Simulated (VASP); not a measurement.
An input for the unnamed code (written as the equivalent of a VASP run, and not itself run):

Unnamed-code input:
```yaml
crystal:
  lattice:
    - [0.0000000, 2.5837850, 2.5837850]
    - [2.5837850, 0.0000000, 2.5837850]
    - [2.5837850, 2.5837850, 0.0000000]
  atoms:
    - { symbol: Sr, position: [0.4986770, 0.4986230, 0.5050850] }
    - { symbol: O, position: [0.0013230, 0.0013770, -0.0050850] }
kpoints:
  mp_grid: { grid: [8, 8, 8] }
hamiltonian:
  xc: pbe
  pseudopotentials: { kind: paw }
magnetization: { noncollinear: true, spin_orbit: true }
scf:
  occupations: { method: fermi_dirac, width: 0.01 }
  max_iter: 100
output: { forces: true, stress: true, eigenvalues: true }
```

Task: Write the VASP files for the same calculation (PBE+SOC).

Result: This is not unique; one that fits is 
File POSCAR:
```
SrO
3.6540240
  0.0000000000   0.7071067404   0.7071067404
  0.7071067404   0.0000000000   0.7071067404
  0.7071067404   0.7071067404   0.0000000000
Sr O
1 1
Cart
  0.7097286922   0.7097668760   0.7051975522
 -0.0026219518  -0.0026601356   0.0019091882
```

**KPOINTS**
```
Automatic
0
gamma
 8 8 8
0 0 0
```

### INCAR
```
ENCUT = 400   ! plane-wave cut-off (eV)
SYSTEM = SrO
LORBIT = 11
LWAVE = .FALSE.
LREAL = .FALSE.   ! projection in real space or not
GGA_COMPAT = .FALSE.
LASPH = .TRUE.
PREC = Accurate
LSORBIT = .TRUE.
LNONCOLLINEAR = .TRUE.
MAGMOM = 0.0 0.0 0.0 0.0 0.0 0.0
ISIF = 2   ! forces and stress, cell fixed
SIGMA = 0.01   ! width (eV)
GGA = PE   ! PBE
ALGO = Normal   ! blocked Davidson
LMAXMIX = 4
NELM = 100
ISMEAR = -1   ! Fermi-Dirac
LCHARG = .FALSE.
EDIFF = 1E-6
```

POTCAR, in this order: Sr_sv O (PBE.64 set). Program: vasp_ncl.

What does not carry over: each code has its own PAW files, so the cut-off isn't converted (ENCUT is set for VASP's; basis.ecutwfc is left out, and the unnamed code then takes the one that its files recommend); the unnamed code stops its SCF on the density residual and VASP on the energy change (EDIFF).

The structure comes from a computed database's SrO entry; how it stands against other phases isn't given here. The cell was not relaxed at this level. The run is one of a series of settings (GGA_COMPAT = .FALSE., LNONCOLLINEAR = .TRUE., LSORBIT = .TRUE., MAGMOM = 0.0 0.0 0.0 0.0 0.0 0.0, program vasp_ncl against the base run), some of them coarse on purpose.
